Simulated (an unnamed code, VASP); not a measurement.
**HC6 (armchair C ribbon N=12 H edges): VASP beside the unnamed code**

Aim: how closely do two programs agree when they are given the same cell, functional and k mesh? Of the first pair: The structure shown is the start of the unnamed-code relaxation below; VASP solves that cell, so the two are compared at the walk's first step.

Program: the unnamed code. Level of theory: plane waves, with VASP 6.6.1 beside it; PBE. Results are calculated unless marked as measured.

**1. The structure**

The cell holds 28 atoms: 24 C and 4 H. Cell: a = 22.381 Å, b = 7.000 Å, c = 4.260 Å, α = 90.0°, β = 90.0°, γ = 90.0°. Vacuum lies along a and b. The structure's axis is c.

**2. The unnamed code: relaxation, PBE**

The unnamed code runs on its default PAW (the set named soft_2) files.

The two programs are compared at the cell with which this relaxation starts, whose forces are those of its first step.

Contents of input.yaml:

```yaml
crystal:
  lattice:
    - [22.381, 0.0, 0.0]
    - [0.0, 7.0, 0.0]
    - [0.0, 0.0, 4.26]
  atoms:
    - { symbol: C, position: [0.197785943, 0.5, 0.0] }
    - { symbol: C, position: [0.307678805, 0.5, 0.0] }
    - { symbol: C, position: [0.417571667, 0.5, 0.0] }
    - { symbol: C, position: [0.527464529, 0.5, 0.0] }
    - { symbol: C, position: [0.637357391, 0.5, 0.0] }
    - { symbol: C, position: [0.747250253, 0.5, 0.0] }
    - { symbol: C, position: [0.197785943, 0.5, 0.333333333] }
    - { symbol: C, position: [0.307678805, 0.5, 0.333333333] }
    - { symbol: C, position: [0.417571667, 0.5, 0.333333333] }
    - { symbol: C, position: [0.527464529, 0.5, 0.333333333] }
    - { symbol: C, position: [0.637357391, 0.5, 0.333333333] }
    - { symbol: C, position: [0.747250253, 0.5, 0.333333333] }
    - { symbol: H, position: [0.843599981, 0.5, 0.374413146] }
    - { symbol: H, position: [0.156382646, 0.5, 0.458920188] }
    - { symbol: C, position: [0.252732374, 0.5, 0.5] }
    - { symbol: C, position: [0.362625236, 0.5, 0.5] }
    - { symbol: C, position: [0.472518098, 0.5, 0.5] }
    - { symbol: C, position: [0.58241096, 0.5, 0.5] }
    - { symbol: C, position: [0.692303822, 0.5, 0.5] }
    - { symbol: C, position: [0.802196684, 0.5, 0.5] }
    - { symbol: C, position: [0.252732374, 0.5, 0.833333333] }
    - { symbol: C, position: [0.362625236, 0.5, 0.833333333] }
    - { symbol: C, position: [0.472518098, 0.5, 0.833333333] }
    - { symbol: C, position: [0.58241096, 0.5, 0.833333333] }
    - { symbol: C, position: [0.692303822, 0.5, 0.833333333] }
    - { symbol: C, position: [0.802196684, 0.5, 0.833333333] }
    - { symbol: H, position: [0.156382646, 0.5, 0.874413146] }
    - { symbol: H, position: [0.843599981, 0.5, 0.958920188] }
kpoints:
  mp_grid: { grid: [1, 1, 19] }
scf:
  occupations: { method: fermi_dirac, width: 0.05 }
hamiltonian:
  xc: pbe
relax:
  cell: { fix: [a, b, alpha, beta, gamma] }
  max_steps: 45
  f_tol: 0.03
```

Started as:

```
> dft run input.yaml --threads 4 --pin off --max-ram 16384MiB --backend cpu --events-out ev --progress --plain --runs-dir out
```

Numbers of over 12 decimals in the logs are rounded to 6 here.

What it wrote:

```text
Engine: dft, aarch64-unknown-linux-gnu
Pseudopotentials: kind: paw
Pseudopotential: C, paw, valence charge 4, recommended cutoff 420 eV (normal), C.paw
Pseudopotential: H, paw, valence charge 1, recommended cutoff 420 eV (normal), H.paw
Functional definition: PBE
  parameter kappa = 0.804
  parameter beta = 0.066725
  exchange = pbe_x(kappa = kappa, mu = beta*pi^2/3)
  correlation = pbe_c(beta = beta)
Crystal: 28 atoms, lattice volume = 667.401 Å³
Basis set: ecut = 420 eV, 13059 PW (Γ), exchange–correlation on 300×96×60 points (8 copies of the dense FFT grid, shifted against one another)
Bands: 78, of which v1, the nominal top of the filled ones, is band 50 counted from 1 (49 counted from 0)
Symmetry: 8 space group operations
Space group: Pmma (ITA 51), of the structure as read, at distance tolerance 8.7e-5 Å
k-points: 10 of 19
Non-local potential: C, projectors of the file, l = 0: 2, l = 1: 2, l = 2: 1
Non-local potential: H, projectors of the file, l = 0: 2, l = 1: 1
PAW form: soft (Blöchl's): semilocal exchange-correlation on the pseudo side does not see the compensation charge
PAW one-centre angular grid: C, 110 points (default); XC on 64 Gauss nodes
PAW one-centre angular grid: H, 110 points (default); XC on 64 Gauss nodes
Initial density: superposition of atomic densities (neutral atoms: chi_scale 0, normalization atom), corrected by the library's trained network
Initial wavefunctions: pseudopotential atomic-orbital guess
Functional: x = pbe(κ = 0.804, μ = 0.219515), c = pbe(β = 0.066725)
SCF iter   1: F=—  HF=-6085.622365 eV  |F-HF|=—  |Δ(HF+E_count)|=         —  Δρ=2.55e-3  dr2=1.43e-1  ethr=1.77e-3  ⟨swp⟩=10.3  Hψ=4652  notcnv=0  defer=140
preconditioner: auto → Resta (q_TF=auto, 1.988 Å⁻¹)  ε∞=2.0  [insulator: Δε(μ)=0.531 eV  Ē_g=14.386 eV  σ=0.050 eV  W_gap=0.99  n_scr=100 (ndim 8)  ℏωp=14.4 eV  f_vac=0.593  D(μ)=0.02/eV (n_scr^D=0)  ε∞_Penn≈2.0  vacuum switching on, ρ_ref=1.5e-2 e/Å³]
SCF iter   2: F=—  HF=-6085.602524 eV  |F-HF|=—  |Δ(HF+E_count)|=   1.98e-2  Δρ=2.04e-3  dr2=7.63e-2  ethr=1.43e-4  ⟨swp⟩=2.0  Hψ=1225  notcnv=0  defer=208
SCF iter   3: F=—  HF=-6085.592085 eV  |F-HF|=—  |Δ(HF+E_count)|=   1.04e-2  Δρ=1.01e-3  dr2=1.28e-2  ethr=7.63e-5  ⟨swp⟩=2.0  Hψ=884  notcnv=0  defer=208
SCF iter   4: F=—  HF=-6085.590949 eV  |F-HF|=—  |Δ(HF+E_count)|=   1.14e-3  Δρ=4.41e-4  dr2=1.98e-3  ethr=1.28e-5  ⟨swp⟩=2.1  Hψ=1051  notcnv=0  defer=209
SCF iter   5: F=—  HF=-6085.591790 eV  |F-HF|=—  |Δ(HF+E_count)|=   8.42e-4  Δρ=1.41e-4  dr2=9.90e-5  ethr=1.98e-6  ⟨swp⟩=2.3  Hψ=980  notcnv=0  defer=209
SCF iter   6: F=—  HF=-6085.592082 eV  |F-HF|=—  |Δ(HF+E_count)|=   2.92e-4  Δρ=4.97e-5  dr2=1.38e-5  ethr=9.90e-8  ⟨swp⟩=2.1  Hψ=1199  notcnv=0  defer=209
SCF iter   7: F=—  HF=-6085.592092 eV  |F-HF|=—  |Δ(HF+E_count)|=   1.02e-5  Δρ=1.29e-5  dr2=1.34e-6  ethr=1.38e-8  ⟨swp⟩=2.1  Hψ=949  notcnv=0  defer=209
SCF iter   8: F=-6085.592092 eV  HF=-6085.592092 eV  |F-HF|=3.51e-7  |Δ(HF+E_count)|=   1.83e-7  Δρ=4.05e-6  dr2=6.69e-8  ethr=1.00e-10  ⟨swp⟩=3.4  Hψ=2751  notcnv=0
SCF 1 converged in 8 iterations: F = -6085.592092 eV  dr2 = 6.69e-8
  greatest PAW one-centre occupation: 0.674 electrons in one spin orbital (limit 2), on the C atom at site 24 (counted from 0), in its partial waves of l = 0
relax step   1: F+E_penalty+E_count = -6085.59209222 eV  Δ(F+E_penalty+E_count) = +0.000e0 eV  max|allowed force component| = 2.321e0 eV/Å  Δτ_max = 0.0000 Å  P = +0.662 GPa  Ω = 667.401 Å³  fix = [a, b, alpha, beta, gamma]  reactions: a +0.599, b +0.112 GPa  (8 SCF iters, dr2 threshold 1.00e-7 eV, accepted)
[...]
relax step   4: F+E_penalty+E_count = -6085.80958305 eV  Δ(F+E_penalty+E_count) = -1.450e-4 eV  max|allowed force component| = 1.814e-2 eV/Å  Δτ_max = 0.0019 Å  P = +0.031 GPa  Ω = 672.139 Å³  energy of the carried Pulay correction = -5.483e-3 eV  fix = [a, b, alpha, beta, gamma]  reactions: a -0.008, b +0.103 GPa  (5 SCF iters, dr2 threshold 2.86e-7 eV, accepted)
[...]
relax step   5: F+E_penalty+E_count = -6085.81534093 eV  Δ(F+E_penalty+E_count) = -5.758e-3 eV  max|allowed force component| = 1.883e-2 eV/Å  Δτ_max = 0.0000 Å  P = +0.041 GPa  Ω = 672.139 Å³  fix = [a, b, alpha, beta, gamma]  reactions: a -0.011, b +0.126 GPa  stress off target by 9.13e-3 GPa on what of the cell is left free  SCF on the basis re-selected at this cell (its energy is not comparable with the rows above)  (7 SCF iters)
basis re-selected at this cell: Δ(F+E_penalty+E_count) = -5.758e-3 eV, ΔP = +0.011 GPa vs the last step (what re-selecting the basis moved, of the pressure what is left beyond the Pulay correction that the steps carried, after the strain that the cell walked since its last selection, with what the two solves' SCF thresholds leave and, on support functions, any second-order correction that the steps lacked; it is no m [...]
SCF converged after 7 iterations
Free energy (F): -6085.815341 eV
Harris-Foulkes:  -6085.815341 eV  (|F-HF|=3.38e-9)
Internal energy: -6085.815158 eV  (E = F + TS)
E sigma→0 (E₀):  -6085.815250 eV
Entropy (-TS):   -0.000183 eV (-0.007 meV/atom)
Fermi energy:    -0.369900 eV
--- Per-component energies (eV) ---
  E_band       = -933.634278
  E_kinetic    = 2231.929284
  E_local      = -21764.447673  (includes V_loc(G=0)·N_el)
  E_nonlocal   = 662.096956
  E_hartree    = 9786.137978
  E_xc         = -1185.930480
  E_vxc        = -1469.616811  (∫ρ·V_xc dr)
  E_paw        = -2386.352060  (= ΣΔE_a)
  E_vpaw       = -165.866850  (= ΣTr[D̂ρ^β])
  E_aug_tail   = -0.005392  (compensation charges beyond the density's cutoff)
  E_ewald      = 6570.756229
  E_smearing   = -0.000183  (= −TS)
  E_closure    = -0.000000  (closes the sum)
  Σ components = -6085.815341   (vs F -6085.815341, Δ=0.00e0)
--- Forces (eV/Å), atoms counted from 1 ---
  atom   1  C     -0.00273382     0.00000000     0.00108520
  atom   2  C     -0.00695282     0.00000000    -0.00492532
  atom   3  C     -0.00027579     0.00000000    -0.01648532
  atom   4  C      0.00765390    -0.00000000    -0.00520256
  atom   5  C     -0.00753872     0.00000000    -0.00447739
  atom   6  C     -0.00154063     0.00000000    -0.01883384
  atom   7  C     -0.00273382     0.00000000    -0.00108520
  atom   8  C     -0.00695282     0.00000000     0.00492532
  atom   9  C     -0.00027579     0.00000000     0.01648532
  atom  10  C      0.00765390    -0.00000000     0.00520256
  atom  11  C     -0.00753872     0.00000000     0.00447739
  atom  12  C     -0.00154063     0.00000000     0.01883384
  atom  13  H     -0.00429656     0.00000000    -0.00134854
  atom  14  H      0.00429656     0.00000000     0.00134854
  atom  15  C      0.00154063     0.00000000    -0.01883384
  atom  16  C      0.00753872     0.00000000    -0.00447739
  atom  17  C     -0.00765390    -0.00000000    -0.00520256
  atom  18  C      0.00027579     0.00000000    -0.01648532
  atom  19  C      0.00695282     0.00000000    -0.00492532
  atom  20  C      0.00273382     0.00000000     0.00108520
  atom  21  C      0.00154063     0.00000000     0.01883384
  atom  22  C      0.00753872     0.00000000     0.00447739
  atom  23  C     -0.00765390    -0.00000000     0.00520256
  atom  24  C      0.00027579     0.00000000     0.01648532
  atom  25  C      0.00695282     0.00000000     0.00492532
  atom  26  C      0.00273382     0.00000000    -0.00108520
  atom  27  H      0.00429656     0.00000000    -0.00134854
  atom  28  H     -0.00429656     0.00000000     0.00134854
  max |Σ_I F_I| component: 6.51e-18 eV/Å
--- Stress (GPa, compression-positive) ---
       -0.010924       0.000000       0.000000
        0.000000       0.126212       0.000000
        0.000000       0.000000       0.009127
  P = ⅓ Tr σ = 0.0415 GPa (0.415 kbar)
--- Relaxed structure (4 steps of the walk, 4 accepted, 1 SCFs on fresh bases) ---
  F+E_penalty+E_count = -6085.81534093 eV   max|allowed force component| = 1.883e-2 eV/Å   (the final SCF, on the basis selected at the relaxed cell)
  cell:  # Å, volume = 672.1387 Å³
    - [22.381, 0.0, 0.0]
    - [0.0, 7.0, 0.0]
    - [0.0, 0.0, 4.290238]
  atoms:
    - { symbol: C, position: [0.198437, 0.5, 0.00680976] }
    - { symbol: C, position: [0.307162, 0.5, -2.9031233443529566e-5] }
    - { symbol: C, position: [0.417439, 0.5, -0.000451174] }
    - { symbol: C, position: [0.527601, 0.5, 0.000254126] }
    - { symbol: C, position: [0.637506, 0.5, 0.000607433] }
    - { symbol: C, position: [0.747797, 0.5, -0.00124203] }
    - { symbol: C, position: [0.198437, 0.5, 0.326524] }
    - { symbol: C, position: [0.307162, 0.5, 0.333362] }
    - { symbol: C, position: [0.417439, 0.5, 0.333785] }
    - { symbol: C, position: [0.527601, 0.5, 0.333079] }
    - { symbol: C, position: [0.637506, 0.5, 0.332726] }
    - { symbol: C, position: [0.747797, 0.5, 0.334575] }
    - { symbol: H, position: [0.844378, 0.5, 0.386943] }
    - { symbol: H, position: [0.155622, 0.5, 0.446390] }
    - { symbol: C, position: [0.252203, 0.5, 0.498758] }
    - { symbol: C, position: [0.362494, 0.5, 0.500607] }
    - { symbol: C, position: [0.472399, 0.5, 0.500254] }
    - { symbol: C, position: [0.582561, 0.5, 0.499549] }
    - { symbol: C, position: [0.692838, 0.5, 0.499971] }
    - { symbol: C, position: [0.801563, 0.5, 0.506810] }
    - { symbol: C, position: [0.252203, 0.5, 0.834575] }
    - { symbol: C, position: [0.362494, 0.5, 0.832726] }
    - { symbol: C, position: [0.472399, 0.5, 0.833079] }
    - { symbol: C, position: [0.582561, 0.5, 0.833785] }
    - { symbol: C, position: [0.692838, 0.5, 0.833362] }
    - { symbol: C, position: [0.801563, 0.5, 0.826524] }
    - { symbol: H, position: [0.155622, 0.5, 0.886943] }
    - { symbol: H, position: [0.844378, 0.5, 0.946390] }
```

Elapsed: 38 s, on 4 threads of Arm Neoverse V2, shared host; peak memory 1.6 GiB.

(Continued in part 2 of 3.)

[Lines on the potential files, build, host, timing and source positions are cut from VASP's logs without a mark.]

[Logs are printed without paths, hosts, clocks, repeated set-up lines and the standing remarks that a program may print on its own settings, such as how far it seeks lower states.]

[Hosts, paths, dates, database ids (printed as entryN), source tags and the programs' standing remarks are cut or masked in the printed files.]

[VASP runs that did not converge can be left out without a line of their own.]
